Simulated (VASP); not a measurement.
# Sc on the Fe site in a supercell of Fe, part 3 of 4

Aim: the formation energy and local structure of Sc on the Fe site in Fe.

VASP 6.6.1, plane waves and PAW; the level of theory is named at each step.

So far. Step 2 (The host at zero pressure): The run ended after 4 ionic steps, 0.053 eV below its first step, once forces and stress met EDIFFG = -0.02. Step 3 (Relax the host again, on a new basis): The start already met the threshold, so nothing moved.

### Step 4. The supercell without the defect (continued)

Level of this step: PBEsol, spin-polarised from a ferromagnetic start; plane waves and PAW (Fe) (VASP).

Parts of OUTCAR (step 4):

```text
  LATTYP: Found a simple cubic cell.
 ALAT       =     8.3518198692

The static configuration has the point symmetry O_h .

 Found      4 irreducible k-points:

   k-points           NKPTS =      4   k-points in BZ     NKDIM =      4   number of bands    NBANDS=    358

   dimension x,y,z NGX =    36 NGY =   36 NGZ =   36
   dimension x,y,z NGXF=    72 NGYF=   72 NGZF=   72

   ENCUT  =  300.0 eV  22.05 Ry    4.70 a.u.  11.80 11.80 11.80*2*pi/ulx,y,z

   NELECT =     432.0000    total number of electrons

 E-fermi :   6.2472

 spin component 1
 k-point     1 :       0.1250    0.1250    0.1250
  band No.  band energies     occupation
    ...
    268       5.9803      1.03387
    269       6.0071      1.03536
    270       6.0071      1.03536
    271       6.0071      1.03536
    272       6.2442      0.51268
    273       6.3534      0.11323
    274       6.3534      0.11323
    275       6.3534      0.11323
    276       6.3941      0.02854
    277       6.3941      0.02854
    ...

 k-point     2 :       0.3750    0.1250    0.1250
  band No.  band energies     occupation
    ...
    266       6.1865      0.74406
    267       6.2066      0.66760
    268       6.2066      0.66760
    269       6.2160      0.63005
    270       6.2379      0.53899
    271       6.2478      0.49729
    272       6.2478      0.49729
    273       6.2763      0.37813
    274       6.3166      0.22506
    275       6.3166      0.22506
    ...

 k-point     3 :       0.3750    0.3750    0.1250
  band No.  band energies     occupation
    ...
    272       6.1086      0.95730
    273       6.1086      0.95730
    274       6.1880      0.73863
    275       6.2303      0.57104
    276       6.2303      0.57104
    277       6.2520      0.47949
    278       6.2520      0.47949
    279       6.3454      0.13481
    280       6.3454      0.13481
    281       6.3881      0.03852
    ...

 k-point     4 :       0.3750    0.3750    0.3750
  band No.  band energies     occupation
    ...
    272       6.1819      0.76052
    273       6.2419      0.52242
    274       6.2419      0.52242
    275       6.2419      0.52242
    276       6.2563      0.46151
    277       6.2563      0.46151
    278       6.2563      0.46151
    279       6.4521     -0.02751
    280       6.4521     -0.02751
    281       6.4521     -0.02751
    ...

  Total        2.3192231      2.3192231      2.3192231     -0.0000000      0.0000000      0.0000000
  in kB        6.3783706      6.3783706      6.3783706     -0.0000000      0.0000000      0.0000000
  external PRESSURE =       6.3783706 kB  Pullay stress =       0.0000000 kB

  energy-cutoff  :      300.00
  volume of cell :      582.56
      direct lattice vectors                 reciprocal lattice vectors
     8.351819869  0.000000000  0.000000000     0.119734383  0.000000000  0.000000000
     0.000000000  8.351819869  0.000000000     0.000000000  0.119734383  0.000000000
     0.000000000  0.000000000  8.351819869     0.000000000  0.000000000  0.119734383

 POSITION                                       TOTAL-FORCE (eV/Angst)
 -----------------------------------------------------------------------------------
      0.00000      0.00000      0.00000        -0.000000     -0.000000      0.000000
      2.78394      0.00000      0.00000        -0.000000     -0.000000      0.000000
      5.56788      0.00000      0.00000        -0.000000     -0.000000      0.000000
      0.00000      2.78394      0.00000        -0.000000     -0.000000      0.000000
      0.00000      0.00000      2.78394        -0.000000     -0.000000     -0.000000
      1.39197      1.39197      1.39197        -0.000000     -0.000000      0.000000
      2.78394      2.78394      0.00000         0.000000      0.000000      0.000000
      2.78394      0.00000      2.78394         0.000000     -0.000000     -0.000000
      4.17591      1.39197      1.39197        -0.000000     -0.000000      0.000000
      5.56788      2.78394      0.00000        -0.000000      0.000000      0.000000
      5.56788      0.00000      2.78394        -0.000000     -0.000000     -0.000000
      6.95985      1.39197      1.39197         0.000000     -0.000000      0.000000
      0.00000      5.56788      0.00000        -0.000000     -0.000000      0.000000
      0.00000      2.78394      2.78394        -0.000000      0.000000     -0.000000
      1.39197      4.17591      1.39197        -0.000000     -0.000000      0.000000
      2.78394      5.56788      0.00000        -0.000000     -0.000000      0.000000
      0.00000      0.00000      5.56788        -0.000000     -0.000000      0.000000
      1.39197      1.39197      4.17591        -0.000000     -0.000000      0.000000
      2.78394      2.78394      2.78394         0.000000      0.000000      0.000000
      4.17591      4.17591      1.39197        -0.000000     -0.000000      0.000000
      5.56788      5.56788      0.00000        -0.000000     -0.000000      0.000000
      2.78394      0.00000      5.56788        -0.000000     -0.000000      0.000000
      4.17591      1.39197      4.17591        -0.000000     -0.000000      0.000000
      5.56788      2.78394      2.78394        -0.000000      0.000000     -0.000000
      6.95985      4.17591      1.39197        -0.000000     -0.000000      0.000000
      5.56788      0.00000      5.56788        -0.000000     -0.000000      0.000000
      6.95985      1.39197      4.17591         0.000000     -0.000000      0.000000
      0.00000      5.56788      2.78394        -0.000000     -0.000000     -0.000000
      1.39197      6.95985      1.39197        -0.000000      0.000000      0.000000
      0.00000      2.78394      5.56788        -0.000000      0.000000      0.000000
      1.39197      4.17591      4.17591        -0.000000     -0.000000      0.000000
      2.78394      5.56788      2.78394         0.000000     -0.000000      0.000000
      4.17591      6.95985      1.39197        -0.000000      0.000000      0.000000
      1.39197      1.39197      6.95985        -0.000000     -0.000000      0.000000
      2.78394      2.78394      5.56788         0.000000     -0.000000      0.000000
      4.17591      4.17591      4.17591        -0.000000     -0.000000      0.000000
      5.56788      5.56788      2.78394        -0.000000     -0.000000     -0.000000
      6.95985      6.95985      1.39197         0.000000     -0.000000      0.000000
[...]
-----------------------------------------------------------------------------------
    total drift:                                0.000000      0.000000     -0.000000

  FREE ENERGIE OF THE ION-ELECTRON SYSTEM (eV)
  ---------------------------------------------------
  free  energy   TOTEN  =      -481.9071359593 eV

  energy  without entropy=     -481.9616610259  energy(sigma->0) =     -481.92531098

 total charge
# of ion       s       p       d       tot
------------------------------------------
    1        0.513   0.595   6.271   7.379
    2        0.513   0.595   6.271   7.379
    3        0.513   0.595   6.271   7.379
    4        0.513   0.595   6.271   7.379
    5        0.513   0.595   6.271   7.379
    6        0.513   0.595   6.271   7.379
    7        0.513   0.595   6.271   7.379
    8        0.513   0.595   6.271   7.379
    9        0.513   0.595   6.271   7.379
   10        0.513   0.595   6.271   7.379
   11        0.513   0.595   6.271   7.379
   12        0.513   0.595   6.271   7.379
   13        0.513   0.595   6.271   7.379
   14        0.513   0.595   6.271   7.379
   15        0.513   0.595   6.271   7.379
   16        0.513   0.595   6.271   7.379
   17        0.513   0.595   6.271   7.379
   18        0.513   0.595   6.271   7.379
   19        0.513   0.595   6.271   7.379
   20        0.513   0.595   6.271   7.379
   21        0.513   0.595   6.271   7.379
   22        0.513   0.595   6.271   7.379
   23        0.513   0.595   6.271   7.379
   24        0.513   0.595   6.271   7.379
   25        0.513   0.595   6.271   7.379
   26        0.513   0.595   6.271   7.379
   27        0.513   0.595   6.271   7.379
   28        0.513   0.595   6.271   7.379
   29        0.513   0.595   6.271   7.379
   30        0.513   0.595   6.271   7.379
   31        0.513   0.595   6.271   7.379
   32        0.513   0.595   6.271   7.379
   33        0.513   0.595   6.271   7.379
   34        0.513   0.595   6.271   7.379
   35        0.513   0.595   6.271   7.379
   36        0.513   0.595   6.271   7.379
   37        0.513   0.595   6.271   7.379
[...]
--------------------------------------------------
tot         27.714  32.109 338.640 398.463

 magnetization (x)
# of ion       s       p       d       tot
------------------------------------------
    1       -0.013  -0.049   2.165   2.103
    2       -0.013  -0.049   2.165   2.103
    3       -0.013  -0.049   2.165   2.103
    4       -0.013  -0.049   2.165   2.103
    5       -0.013  -0.049   2.165   2.103
    6       -0.013  -0.049   2.165   2.103
    7       -0.013  -0.049   2.165   2.103
    8       -0.013  -0.049   2.165   2.103
    9       -0.013  -0.049   2.165   2.103
   10       -0.013  -0.049   2.165   2.103
   11       -0.013  -0.049   2.165   2.103
   12       -0.013  -0.049   2.165   2.103
   13       -0.013  -0.049   2.165   2.103
   14       -0.013  -0.049   2.165   2.103
   15       -0.013  -0.049   2.165   2.103
   16       -0.013  -0.049   2.165   2.103
   17       -0.013  -0.049   2.165   2.103
   18       -0.013  -0.049   2.165   2.103
   19       -0.013  -0.049   2.165   2.103
   20       -0.013  -0.049   2.165   2.103
   21       -0.013  -0.049   2.165   2.103
   22       -0.013  -0.049   2.165   2.103
   23       -0.013  -0.049   2.165   2.103
   24       -0.013  -0.049   2.165   2.103
   25       -0.013  -0.049   2.165   2.103
   26       -0.013  -0.049   2.165   2.103
   27       -0.013  -0.049   2.165   2.103
   28       -0.013  -0.049   2.165   2.103
   29       -0.013  -0.049   2.165   2.103
   30       -0.013  -0.049   2.165   2.103
   31       -0.013  -0.049   2.165   2.103
   32       -0.013  -0.049   2.165   2.103
   33       -0.013  -0.049   2.165   2.103
   34       -0.013  -0.049   2.165   2.103
   35       -0.013  -0.049   2.165   2.103
   36       -0.013  -0.049   2.165   2.103
   37       -0.013  -0.049   2.165   2.103
[...]
--------------------------------------------------
tot         -0.692  -2.663 116.900 113.544

[... 1 part as in an earlier step ...]

[... 7 further parts left out ...]
```

The magnetic state follows from one typed start and may not be the lowest.

This step gave:

| Quantity | Value |
| --- | --- |
| electronic cycles | 15 |
| electrons | 432 |
| free energy (TOTEN) | -481.9071 eV |
| energy at zero smearing | -481.9253 eV |
| Fermi energy | 6.247 eV |
| moment of the cell, from the last line of the log | 114.6 μB |

Spin moment in the PAW sphere by element, in μB:

| element | atoms | mean | spread (r.m.s.) | least | largest |
| --- | --- | --- | --- | --- | --- |
| Fe | 54 | 2.10 | 0.00 | 2.10 | 2.10 |

The atoms farthest from the mean of their element:

| atom | x, y, z (Å) | spin moment in the PAW sphere (μB) |
| --- | --- | --- |
| Fe1 | 0.00, 0.00, 0.00 | 2.10 |
| Fe2 | 2.78, 0.00, 0.00 | 2.10 |
| Fe3 | 5.57, 0.00, 0.00 | 2.10 |
| Fe4 | 0.00, 2.78, 0.00 | 2.10 |
| Fe5 | 0.00, 0.00, 2.78 | 2.10 |
| Fe6 | 1.39, 1.39, 1.39 | 2.10 |
| Fe7 | 2.78, 2.78, 0.00 | 2.10 |
| Fe8 | 2.78, 0.00, 2.78 | 2.10 |

The total moment is the log's last value; OUTCAR's line is one cycle older.

The host is treated as a metal, as its relaxation found a gap under 0.3 eV or none, and only the neutral defect is run.

### Step 5. Reference Sc

This step: PBEsol; plane waves and PAW (Sc_sv) (VASP 6.6.1).

System of this step: Sc. The structure is hexagonal, space group P6_3/mmc (No. 194). Conventional cell: a = 3.310 Å, b = 3.310 Å, c = 5.276 Å, α = 90.00°, β = 90.00°, γ = 120.00°. Nearest to Sc lie 12 Sc at 3.26 to 3.31 Å.

The reference for Sc is its crystal, relaxed at the cutoff of the large cell.

INCAR reads:

```
SYSTEM = Sc
PREC = Normal
ENCUT = 300
EDIFF = 1E-05
NELM = 120
ISMEAR = 1
SIGMA = 0.1
LREAL = Auto
ALGO = Fast
GGA = PS
NBANDS = 17
LORBIT = 11
LWAVE = .FALSE.
LCHARG = .FALSE.
KPAR = 8
IBRION = 2
NSW = 25
ISIF = 3
EDIFFG = -0.02
POTIM = 0.4
```

POSCAR reads:

```
Sc
1.0
    3.3100000000      0.0000000000      0.0000000000
   -1.6550000000      2.8665440865      0.0000000000
    0.0000000000      0.0000000000      5.2761400000
Sc
2
Direct
    0.0000000000      0.0000000000      0.0000000000
    0.3333333333      0.6666666667      0.5000000000
```

KPOINTS reads:

```
Automatic mesh
0
Gamma
9 9 5
0 0 0
```

PAW data sets: Sc_sv (PBE family, release 64).

Run with:

```bash
mpirun -np 8 vasp_std
```

Output:

```text
[banner, memory and clock lines left out]
running    8 mpi-ranks, on    1 nodes
 distrk:  each k-point on    1 cores,    8 groups
 distr:  one band on    1 cores,    1 groups

 POSCAR found type information on POSCAR Sc
 POSCAR found :  1 types and       2 ions
 [... a notice as in an earlier step ...]

|                                                                             |
|               ----> ADVICE to this user running VASP <----                  |
|                                                                             |
|     You have a (more or less) 'small supercell' and for smaller cells       |
|     it is recommended to use the reciprocal-space projection scheme!        |
|     The real-space optimization is not efficient for small cells and it     |
|     is also less accurate ...                                               |
|     Therefore, set LREAL=.FALSE. in the INCAR file.                         |
|                                                                             |

 [... a notice as in an earlier step ...]

 LDA part: xc-table for (Slater+PW92), standard interpolation
 POSCAR, INCAR and KPOINTS ok, starting setup
 FFT: planning ... GRIDC
 FFT: planning ... GRID_SOFT
 FFT: planning ... GRID
 WAVECAR not read
 entering main loop
       N       E                     dE             d eps       ncg     rms          rms(c)
DAV:   1     0.189624715786E+03    0.18962E+03   -0.85084E+03  1328   0.906E+02
DAV:   2    -0.775627323522E+01   -0.19738E+03   -0.19582E+03  1424   0.486E+02
DAV:   3    -0.146672699520E+02   -0.69110E+01   -0.66492E+01  1997   0.858E+01
DAV:   4    -0.147877980456E+02   -0.12053E+00   -0.12026E+00  1714   0.110E+01
DAV:   5    -0.147900674635E+02   -0.22694E-02   -0.22690E-02  2096   0.135E+00    0.773E+00
RMM:   6    -0.132857468380E+02    0.15043E+01   -0.20847E+00  1265   0.189E+01    0.268E+00
RMM:   7    -0.132007137404E+02    0.85033E-01   -0.39355E+00  1394   0.147E+01    0.150E+00
RMM:   8    -0.131703506295E+02    0.30363E-01   -0.25250E-01  1294   0.576E+00    0.524E-01
RMM:   9    -0.131786474108E+02   -0.82968E-02   -0.14254E-01  1432   0.219E+00    0.138E-01
RMM:  10    -0.131803219458E+02   -0.16745E-02   -0.23821E-02  1436   0.890E-01    0.655E-02
RMM:  11    -0.131807389494E+02   -0.41700E-03   -0.56706E-03  1386   0.520E-01    0.297E-02
RMM:  12    -0.131808895400E+02   -0.15059E-03   -0.16332E-03  1503   0.249E-01    0.102E-02
RMM:  13    -0.131809402471E+02   -0.50707E-04   -0.50645E-04  1259   0.129E-01    0.110E-02
RMM:  14    -0.131809423656E+02   -0.21185E-05   -0.97569E-05  1050   0.688E-02
   1 F= -.13180942E+02 E0= -.13180158E+02  d E =-.131809E+02
 curvature:   0.00 expect dE= 0.000E+00 dE for cont linesearch  0.000E+00
 trial: gam= 0.00000 g(F)=  0.541E-46 g(S)=  0.626E-01 ort = 0.000E+00 (trialstep = 0.100E+01)
 search vector abs. value=  0.626E-01
 bond charge predicted
       N       E                     dE             d eps       ncg     rms          rms(c)
DAV:   1    -0.139630281957E+02   -0.78209E+00   -0.21928E+01  1520   0.653E+01    0.598E+00
RMM:   2    -0.132524968491E+02    0.71053E+00   -0.13412E+00  1305   0.162E+01    0.218E+00
RMM:   3    -0.132188614493E+02    0.33635E-01   -0.13677E+00  1375   0.109E+01    0.100E+00
RMM:   4    -0.132147632681E+02    0.40982E-02   -0.74886E-02  1394   0.368E+00    0.309E-01
RMM:   5    -0.132164703907E+02   -0.17071E-02   -0.30223E-02  1476   0.139E+00    0.588E-02
RMM:   6    -0.132170668204E+02   -0.59643E-03   -0.64683E-03  1516   0.645E-01    0.640E-02
RMM:   7    -0.132171489031E+02   -0.82083E-04   -0.89892E-04  1439   0.193E-01    0.313E-02
RMM:   8    -0.132171170294E+02    0.31874E-04   -0.24362E-04  1257   0.208E-01    0.769E-03
RMM:   9    -0.132171253293E+02   -0.82999E-05   -0.88692E-05  1034   0.769E-02
   2 F= -.13217125E+02 E0= -.13216501E+02  d E =-.361830E-01
[...]
3 F= -.13217481E+02 E0= -.13216903E+02  d E =-.365384E-01
[...]
4 F= -.13217490E+02 E0= -.13216904E+02  d E =-.365480E-01
[...]
5 F= -.13218730E+02 E0= -.13218251E+02  d E =-.123960E-02
 trial-energy change:   -0.001240  1 .order   -0.001224   -0.001570   -0.000878
 step:   2.3160(harm=  2.3160)  dis= 0.00000  next Energy=   -13.219271 (dE=-0.178E-02)
 bond charge predicted
       N       E                     dE             d eps       ncg     rms          rms(c)
DAV:   1    -0.132230671129E+02   -0.43425E-02   -0.46747E-01  1254   0.133E+01    0.485E-01
RMM:   2    -0.132204702841E+02    0.25968E-02   -0.22100E-02  1363   0.242E+00    0.276E-01
RMM:   3    -0.132192110393E+02    0.12592E-02   -0.86447E-03  1365   0.947E-01    0.539E-02
RMM:   4    -0.132192543680E+02   -0.43329E-04   -0.70180E-04  1487   0.335E-01    0.274E-02
RMM:   5    -0.132192632192E+02   -0.88512E-05   -0.11077E-04  1071   0.107E-01    0.121E-02
RMM:   6    -0.132192643327E+02   -0.11135E-05   -0.22409E-05   859   0.726E-02
   6 F= -.13219264E+02 E0= -.13218882E+02  d E =-.177400E-02
 curvature:  -1.18 expect dE=-0.800E-05 dE for cont linesearch -0.547E-05
 trial: gam= 0.00000 g(F)=  0.211E-48 g(S)=  0.681E-05 ort =-0.852E-04 (trialstep = 0.128E+01)
 search vector abs. value=  0.681E-05
 reached required accuracy - stopping structural energy minimisation
```

Wall time 4.2 s (8 MPI ranks of Intel Xeon Platinum 8488C (Sapphire Rapids), shared host); peak memory 0.95 GiB; 28 s of CPU time.

Parts of OUTCAR (step 5):

```text
   k-points           NKPTS =     36   k-points in BZ     NKDIM =     36   number of bands    NBANDS=     17

   ENCUT  =  300.0 eV  22.05 Ry    4.70 a.u.   4.67  4.67  7.45*2*pi/ulx,y,z

   NELECT =      22.0000    total number of electrons

 E-fermi :   3.8721

 k-point     1 :       0.0000    0.0000    0.0000
  band No.  band energies     occupation
    ...
      6     -23.6958      2.00000
      7     -23.6958      2.00000
      8     -23.6623      2.00000
      9      -1.3633      2.00000
     10       2.1538      2.00000
     11       4.6239     -0.00000
     12       5.5053     -0.00000
     13       5.5053     -0.00000
     14       5.8041     -0.00000
     15       5.9932      0.00000
    ...

  Total       -0.0010842     -0.0010842      0.0187190      0.0000000      0.0000000     -0.0000000
  in kB       -0.0370061     -0.0370061      0.6388961      0.0000000      0.0000000     -0.0000000
  external PRESSURE =       0.1882947 kB  Pullay stress =       0.0000000 kB

 POSITION                                       TOTAL-FORCE (eV/Angst)
 -----------------------------------------------------------------------------------
     -1.63399      2.83016     -0.00000         0.000000      0.000000     -0.000000
     -0.00000      1.88677      2.53771        -0.000000      0.000000      0.000000
 -----------------------------------------------------------------------------------
    total drift:                                0.000001     -0.000000     -0.000000

  FREE ENERGIE OF THE ION-ELECTRON SYSTEM (eV)
  ---------------------------------------------------
  free  energy   TOTEN  =       -13.2192643327 eV

  energy  without entropy=      -13.2181159060  energy(sigma->0) =      -13.21888152

[... 1 part as in an earlier step ...]

[... 15 further parts left out ...]
```

CONTCAR:

```
Sc
   1.00000000000000
     3.2679859922526528    0.0000000000000000   -0.0000000000000000
    -1.6339929961263264    2.8301588884770270   -0.0000000000000000
     0.0000000000000000    0.0000000000000000    5.0754132250530528
  Sc
     2
Direct
     0.0000000000000000    1.0000000000000000    0.0000000000000000
     0.3333333332999970    0.6666666667000030    0.5000000000000000
```

The k-mesh is coarse for a metal. The run keeps the 24 symmetry operations of its start, so it cannot find a distortion of lower symmetry.

Step by step:

| step | energy less that of the first step (eV) | largest force (eV/Å) | pressure (GPa) | volume (Å³) |
| --- | --- | --- | --- | --- |
| 1 | 0.0000 | 0.0000 | -3.25 | 50.06 |
| 2 | -0.0362 | 0.0000 | -0.32 | 47.18 |
| 3 | -0.0365 | 0.0000 | 0.21 | 46.82 |
| 4 | -0.0365 | 0.0000 | 0.09 | 46.88 |
| 5 | -0.0378 | 0.0000 | 0.08 | 46.91 |
| 6 | -0.0383 | 0.0000 | 0.02 | 46.94 |

| conventional cell, symmetrised | before | after | change |
| --- | --- | --- | --- |
| a (Å) | 3.310 | 3.268 | -1.3 % |
| b (Å) | 3.310 | 3.268 | -1.3 % |
| c (Å) | 5.276 | 5.075 | -3.8 % |
| volume (Å³/atom) | 25.03 | 23.47 | -6.2 % |

The relaxed structure:

```xyz
2
Lattice="3.2680 0.0000 0.0000 -1.6340 2.8302 0.0000 0.0000 0.0000 5.0754" Properties=species:S:1:pos:R:3 pbc="T T T"
Sc    0.0000    0.0000    0.0000
Sc    0.0000    1.8868    2.5377
```

This step gave:

```
electronic cycles       : 44
electrons               : 22
free energy (TOTEN)     : -13.22 eV
energy at zero smearing : -13.22 eV
Fermi energy            : 3.872 eV
```

The run ended after 6 ionic steps, 0.038 eV below its first step, once forces and stress met EDIFFG = -0.02.

Energy at zero smearing: -13.21888 eV.

(Part 3 of 4 ends here.)

[Lines on the potential files, build, host, timing and source positions are cut from VASP's logs without a mark.]

[Logs are printed without paths, hosts, clocks, repeated set-up lines and the standing remarks that a program may print on its own settings, such as how far it seeks lower states.]

[Hosts, paths, dates, database ids (printed as entryN), source tags and the programs' standing remarks are cut or masked in the printed files.]

[Runs that stopped without an error message from VASP are left out.]

[In band tables of VASP the shares of atoms and orbitals are scaled to a sum of 1 inside the atoms' spheres.]
